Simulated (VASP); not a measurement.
A convergence study with VASP on CdSe (zinc blende): one setting is varied, all else stays as given below, so the limit is that of these other settings.

```yaml
crystal:
  lattice:
    - [0.00000, 3.02500, 3.02500]
    - [3.02500, 0.00000, 3.02500]
    - [3.02500, 3.02500, 0.00000]
  atoms:
    - { symbol: Cd, position: [0.00000, 0.00000, 0.00000] }
    - { symbol: Se, position: [0.25000, 0.25000, 0.25000] }
```

Level of theory: PBE GGA, VASP's PBE PAW potentials (set 64) (plane waves; VASP). The tightest run used: 600 eV cut-off, 7×7×7 Γ-centred mesh, Gaussian smearing of 0.010 eV, potentials Cd Se.

Q: The settings run are ENCUT = 200; ENCUT = 300; ENCUT = 400; ENCUT = 500; ENCUT = 600. From which on does the mean ε∞ stay within 0.3  of the tightest run?

A: From ENCUT = 300 on: it is off by 0.19 there and by no more than 0.3 in any finer run, while ENCUT = 200 is off by 0.51.
| setting | mean ε∞ | highest Γ mode (cm⁻¹) | plane waves | difference judged () |
|---|---|---|---|---|
| ENCUT = 200 | 13.04 | 177.1 | 363 | 0.51 |
| ENCUT = 300 | 12.72 | 177.7 | 663 | 0.19 |
| ENCUT = 400 | 12.58 | 178.2 | 1014 | 0.05 |
| ENCUT = 500 | 12.53 | 178.1 | 1420 | 0.00 |
| ENCUT = 600 | 12.53 | 178.2 | 1868 | 0.00 |

Left out are rungs that failed or repeat a setting and relaxations that didn't move; long series are thinned to 24 rows.

The compound is CdSe in the zinc blende structure, whereas wurtzite is the usual form. The cell was not relaxed at this level. The mesh is too coarse for ε∞ itself: a Γ-centred 7×7×7 mesh gives too much weight to Γ, where PBE's direct gap is small, so all the ε∞ values are far too high and their changes with the cut-off hold for this mesh only.
